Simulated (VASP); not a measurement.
Level of theory: LDA (Ceperley-Alder, Perdew-Zunger), VASP's LDA PAW potentials (set 64) (plane waves; VASP).

Input for VASP

INCAR:
```
SYSTEM = Ta2N
PREC = Accurate
ENCUT = 200
EDIFF = 1E-6
NELM = 100
ALGO = Normal
LREAL = .FALSE.
LASPH = .TRUE.
ISMEAR = 1
SIGMA = 0.272
LMAXMIX = 6
LWAVE = .FALSE.
LCHARG = .FALSE.
ISIF = 2
```

### KPOINTS
```
Automatic mesh
0
gamma
 4 4 1
```

### POSCAR
```
Ta2N
1.0
  2.8916510000   0.0000000000   0.0000000000
 -1.4458250000   2.5042430000   0.0000000000
  0.0000000000   0.0000000000  16.3510660000
N Ta
1 2
Direct
 -0.0010350000  -0.0066330000   0.4978230000
  0.3519290000   0.6837400000   0.5710500000
  0.6491060000   0.3228920000   0.4311270000
```

POTCAR, in this order: N Ta_pv (LDA.64 set). Program: vasp_std.

Output

File OSZICAR:
```
       N       E                     dE             d eps       ncg     rms          rms(c)
DAV:   1     0.110296845296E+03    0.11030E+03   -0.11375E+04   461   0.683E+02
DAV:   2    -0.305163752739E+02   -0.14081E+03   -0.13935E+03   449   0.252E+02
DAV:   3    -0.356987713013E+02   -0.51824E+01   -0.50542E+01   435   0.482E+01
DAV:   4    -0.358203042453E+02   -0.12153E+00   -0.11938E+00   463   0.600E+00
DAV:   5    -0.358224318670E+02   -0.21276E-02   -0.21259E-02   448   0.735E-01    0.399E+01
DAV:   6    -0.337333435292E+02    0.20891E+01   -0.10714E+01   397   0.231E+01    0.197E+01
DAV:   7    -0.335284446040E+02    0.20490E+00   -0.17649E+00   471   0.112E+01    0.417E+00
DAV:   8    -0.337406661262E+02   -0.21222E+00   -0.71318E+00   424   0.153E+01    0.256E+00
DAV:   9    -0.334112754434E+02    0.32939E+00   -0.25699E+00   459   0.841E+00    0.510E-01
DAV:  10    -0.334132058424E+02   -0.19304E-02   -0.24436E-02   408   0.110E+00    0.265E-01
DAV:  11    -0.334120945669E+02    0.11113E-02   -0.27152E-03   488   0.391E-01    0.128E-01
DAV:  12    -0.334117671767E+02    0.32739E-03   -0.83398E-04   456   0.143E-01    0.378E-02
DAV:  13    -0.334118392356E+02   -0.72059E-04   -0.12150E-04   424   0.798E-02    0.182E-02
DAV:  14    -0.334119214384E+02   -0.82203E-04   -0.10266E-04   376   0.435E-02    0.138E-02
DAV:  15    -0.334120234291E+02   -0.10199E-03   -0.80518E-05   416   0.373E-02    0.605E-03
DAV:  16    -0.334120864470E+02   -0.63018E-04   -0.65669E-06   384   0.138E-02    0.413E-03
DAV:  17    -0.334122164703E+02   -0.13002E-03   -0.13214E-05   280   0.121E-02    0.280E-03
DAV:  18    -0.334122438891E+02   -0.27419E-04   -0.22587E-06   288   0.476E-03    0.107E-03
DAV:  19    -0.334122522974E+02   -0.84083E-05   -0.60346E-07   272   0.307E-03    0.473E-04
DAV:  20    -0.334122536360E+02   -0.13385E-05   -0.77060E-08   208   0.127E-03    0.176E-04
DAV:  21    -0.334122538956E+02   -0.25965E-06   -0.23635E-08   200   0.571E-04
   1 F= -.33412254E+02 E0= -.33401911E+02  d E =-.310284E-01
```

### OUTCAR
```
------------------------ aborting loop because EDIFF is reached ----------------------------------------
  FORCE on cell =-STRESS in cart. coord.  units (eV):
  Direction    XX          YY          ZZ          XY          YZ          ZX
  --------------------------------------------------------------------------------------
  Total        1.0400758      0.1373265     -1.7165043      0.5983137     -1.1731713     -1.3089962
  in kB       14.0736627      1.8582180    -23.2266759      8.0960118    -15.8746293    -17.7125283
  external PRESSURE =      -2.4315984 kB  Pullay stress =       0.0000000 kB
  volume of cell :      118.40
      direct lattice vectors                 reciprocal lattice vectors
     2.891651000  0.000000000  0.000000000     0.345823199  0.199661066  0.000000000
    -1.445825000  2.504243000  0.000000000     0.000000000  0.399322270  0.000000000
     0.000000000  0.000000000 16.351066000     0.000000000  0.000000000  0.061158092
 POSITION                                       TOTAL-FORCE (eV/Angst)
 -----------------------------------------------------------------------------------
      1.45242      2.48763      8.13994        -0.421785      0.583958      1.611273
      0.02909      1.71225      9.33728        -0.408535     -0.815533      3.728560
      1.41014      0.80860      7.04939         0.830320      0.231575     -5.339833
 -----------------------------------------------------------------------------------
    total drift:                                0.000115     -0.000750      0.000645
  FREE ENERGIE OF THE ION-ELECTRON SYSTEM (eV)
  ---------------------------------------------------
  free  energy   TOTEN  =       -33.4122538956 eV

  energy  without entropy=      -33.3812255064  energy(sigma->0) =      -33.40191110
```
(Selected blocks of OUTCAR.)

File OUTCAR:
```
 val. band max:       -0.7052445792   @ k =   0.5000   0.2500   0.0000

 cond. band min:      -0.5587385587   @ k =  -0.2500   0.2500   0.0000


 Fermi energy:        -0.6293059238

 k-point     1 :       0.0000    0.0000    0.0000
  band No.  band energies     occupation
      1     -36.5633      2.00000
      2     -35.3315      2.00000
      3     -35.0955      2.00000
      4     -35.0658      2.00000
      5     -34.9817      2.00000
      6     -34.9313      2.00000
      7     -19.8648      2.00000
      8     -10.8217      2.00000
      9      -8.5814      2.00000
     10      -8.4664      2.00000
     11      -3.8077      2.00000
     12      -2.3212      2.00000
     13      -1.9641      2.00000
     14      -1.6607      2.00000
     15      -1.5784      2.00001
     16       0.5310     -0.00000
     17       0.9023     -0.00000

 k-point     2 :       0.2500   -0.0000    0.0000
  band No.  band energies     occupation
      1     -36.4349      2.00000
      2     -35.8131      2.00000
      3     -35.4959      2.00000
      4     -35.2921      2.00000
      5     -35.2854      2.00000
      6     -35.0285      2.00000
      7     -19.4439      2.00000
      8      -9.9248      2.00000
      9      -8.9681      2.00000
     10      -8.2432      2.00000
     11      -4.4980      2.00000
     12      -2.8188      2.00000
     13      -2.2108      2.00000
     14      -0.5215      0.38395
     15      -0.1218     -0.02406
     16      -0.0129     -0.00617
     17       1.3578     -0.00000

 k-point     3 :       0.0000    0.2500    0.0000
  band No.  band energies     occupation
      1     -36.4370      2.00000
      2     -35.8080      2.00000
      3     -35.4703      2.00000
      4     -35.2963      2.00000
      5     -35.2732      2.00000
      6     -35.0488      2.00000
      7     -19.4445      2.00000
      8      -9.9254      2.00000
      9      -9.0883      2.00000
     10      -8.4008      2.00000
     11      -4.3939      2.00000
...
```

A cut-off of 200 eV is too low for nitrogen: the total energy and forces are not converged, and the stress carries a Pulay error, which pulls relaxed volumes low. The sheet is a metal in this run: the band edges printed are only the levels nearest the Fermi energy on a coarse k-mesh, not the edges of a gap. The cell holds a wide vacuum, so values per volume refer to the whole cell.  Unless said otherwise, spin-orbit coupling is left out, though it shifts the bands of the heavy elements here.

The cell is a hypothetical Ta2N sheet with vacuum, its atoms displaced from their ideal sites and not relaxed.
